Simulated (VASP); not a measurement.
All values below come from LDA (Ceperley-Alder, Perdew-Zunger), VASP's LDA PAW potentials (set 64) (plane waves; VASP).

Input for VASP

### KPOINTS
```
Regular mesh
0
G
 4 4 4
0 0 0
```

### INCAR
```
PREC  =  Accurate
LWAVE  =  .FALSE.
LASPH  =  .TRUE.   ! aspherical one-centre terms
ALGO  =  Normal
ISMEAR  =  -1   ! Fermi-Dirac
LREAL  =  .FALSE.   ! projection in real space or not
ISIF  =  2   ! forces and stress, cell fixed
NELM  =  100
LCHARG  =  .FALSE.
SIGMA  =  0.1   ! width (eV)
SYSTEM  =  Bi2TeSe2
ENCUT  =  300   ! plane-wave cut-off (eV)
LMAXMIX  =  4   ! l cut-off of mixed one-centre charges
EDIFF  =  1E-6   ! SCF stop (eV)
```

POSCAR:
```
Bi2TeSe2
1
    2.0915000000     1.2075280000     9.7123330000
   -2.0915000000     1.2075280000     9.7123330000
    0.0000000000    -2.4150560000     9.7123330000
Bi Se Te
2 2 1
Direct
  0.3980600000   0.3980600000   0.3980600000
  0.6019400000   0.6019400000   0.6019400000
  0.2116000000   0.2116000000   0.2116000000
  0.7884000000   0.7884000000   0.7884000000
  0.0000000000   0.0000000000   0.0000000000
```

POTCAR, in this order: Bi_d Se Te (LDA.64 set). Program: vasp_std.

Output

File OSZICAR:
```
       N       E                     dE             d eps       ncg     rms          rms(c)
DAV:   1     0.378953295589E+03    0.37895E+03   -0.17132E+04   752   0.117E+03
DAV:   2     0.156731620250E+02   -0.36328E+03   -0.35408E+03   836   0.356E+02
DAV:   3    -0.216513406017E+02   -0.37325E+02   -0.35964E+02   916   0.131E+02
DAV:   4    -0.230474371287E+02   -0.13961E+01   -0.13801E+01   876   0.270E+01
DAV:   5    -0.231068562570E+02   -0.59419E-01   -0.59316E-01  1020   0.476E+00    0.632E+00
DAV:   6    -0.223671479508E+02    0.73971E+00   -0.20029E+00  1040   0.873E+00    0.477E+00
DAV:   7    -0.223596601591E+02    0.74878E-02   -0.44467E-01   800   0.290E+00    0.294E+00
DAV:   8    -0.223563130286E+02    0.33471E-02   -0.12170E-01  1040   0.161E+00    0.587E-01
DAV:   9    -0.223513652545E+02    0.49478E-02   -0.16620E-02   912   0.680E-01    0.238E-01
DAV:  10    -0.223513907188E+02   -0.25464E-04   -0.43766E-03   824   0.292E-01    0.821E-02
DAV:  11    -0.223514003086E+02   -0.95898E-05   -0.30823E-04   832   0.122E-01    0.475E-02
DAV:  12    -0.223514048643E+02   -0.45557E-05   -0.37444E-05   832   0.330E-02    0.365E-02
DAV:  13    -0.223514023662E+02    0.24981E-05   -0.12550E-05   844   0.260E-02    0.106E-02
DAV:  14    -0.223514021565E+02    0.20966E-06   -0.30396E-06   700   0.972E-03
   1 F= -.22351402E+02 E0= -.22348657E+02  d E =-.549099E-02
```

### OUTCAR
```
------------------------ aborting loop because EDIFF is reached ----------------------------------------
  FORCE on cell =-STRESS in cart. coord.  units (eV):
  Direction    XX          YY          ZZ          XY          YZ          ZX
  --------------------------------------------------------------------------------------
  Total        0.2482879      0.2482879      0.1391557      0.0000000      0.0000000      0.0000000
  in kB        2.7029393      2.7029389      1.5148922      0.0000000      0.0000000      0.0000000
  external PRESSURE =       2.3069235 kB  Pullay stress =       0.0000000 kB
  volume of cell :      147.17
      direct lattice vectors                 reciprocal lattice vectors
     2.091500000  1.207528000  9.712333000     0.239062874  0.138023024  0.034320624
    -2.091500000  1.207528000  9.712333000    -0.239062874  0.138023024  0.034320624
     0.000000000 -2.415056000  9.712333000     0.000000000 -0.276046049  0.034320624
 POSITION                                       TOTAL-FORCE (eV/Angst)
 -----------------------------------------------------------------------------------
      0.00000      0.00000     11.59827         0.000000     -0.000000      1.778076
      0.00000      0.00000     17.53873         0.000000     -0.000000     -1.778076
      0.00000      0.00000      6.16539         0.000000      0.000000      0.644423
      0.00000      0.00000     22.97161         0.000000      0.000000     -0.644423
      0.00000      0.00000      0.00000         0.000000      0.000000      0.000000
 -----------------------------------------------------------------------------------
    total drift:                                0.000000      0.000000     -0.000000
  FREE ENERGIE OF THE ION-ELECTRON SYSTEM (eV)
  ---------------------------------------------------
  free  energy   TOTEN  =       -22.3514021565 eV

  energy  without entropy=      -22.3459111683  energy(sigma->0) =      -22.34865666
```
(Selected blocks of OUTCAR.)

At this cut-off the stress carries a Pulay error, which pulls relaxed volumes low.

The structure comes from a measured Bi2TeSe2 entry of the Crystallography Open Database, whose conditions weren't checked. The cell was not relaxed at this level. The k-mesh is coarse (spacing up to 0.44 per Å, 2π included), so the numbers may not be converged in it.
